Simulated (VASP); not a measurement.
Calculation: PBE GGA with D3 dispersion (Becke-Johnson damping), VASP's PBE PAW potentials (set 64) (plane waves; VASP).

Input for VASP

**POSCAR**
```
CuZn
1
    2.8541446632     0.0000000000     0.0000000000
    0.0000000000     2.8541446632     0.0000000000
    0.0000000000     0.0000000000     2.8541446632
Zn Cu
1 1
Direct
  0.5000000000   0.5000000000   0.5000000000
  0.0000000000   0.0000000000   0.0000000000
```

File KPOINTS:
```
Automatic mesh
0
Gamma
12 12 12
0 0 0
```

**INCAR**
```
ALGO  =  Normal
EDIFF  =  1E-7
ENCUT  =  520
GGA  =  PE
ISIF  =  2
ISMEAR  =  1
IVDW  =  12
LASPH  =  .True.
LCHARG  =  .False.
LMAXMIX  =  4
LREAL  =  .False.
LWAVE  =  .False.
NELM  =  100
PREC  =  Accurate
SIGMA  =  0.1
SYSTEM  =  CuZn
```

POTCAR, in this order: Zn Cu (PBE.64 set). Program: vasp_std.

### Question
Predict the energy per atom (σ→0), dispersion energy, pressure, band gap (on the k-mesh).

### Answer

```yaml
energy per atom (σ→0): -2.990 eV/atom
dispersion_energy: -1.119 eV
band gap (on the k-mesh): none (metal, semimetal or under 0.01 eV)
pressure: 10.07 GPa
```

**OSZICAR**
```
...
DAV:   8    -0.487226038352E+01    0.16984E-02   -0.16534E-01  2931   0.540E+00    0.146E+00
DAV:   9    -0.486177146367E+01    0.10489E-01   -0.17367E-02  3328   0.351E+00    0.900E-02
DAV:  10    -0.486177661848E+01   -0.51548E-05   -0.73498E-04  3882   0.476E-01    0.423E-02
DAV:  11    -0.486177290210E+01    0.37164E-05   -0.55930E-05  3331   0.267E-01    0.879E-03
DAV:  12    -0.486177161531E+01    0.12868E-05   -0.52135E-06  3451   0.637E-02    0.362E-03
DAV:  13    -0.486177101672E+01    0.59859E-06   -0.60119E-07  3027   0.226E-02    0.986E-04
DAV:  14    -0.486177106421E+01   -0.47491E-07   -0.36525E-08  1589   0.617E-03
   1 F= -.59805533E+01 E0= -.59805553E+01  d E =0.622749E-05
```

The compound is CuZn in the CsCl type structure. This cell is one point of a volume scan, at 0.94 of the reference volume. The electron count is odd and the run is not spin-polarised, which forces a metal.
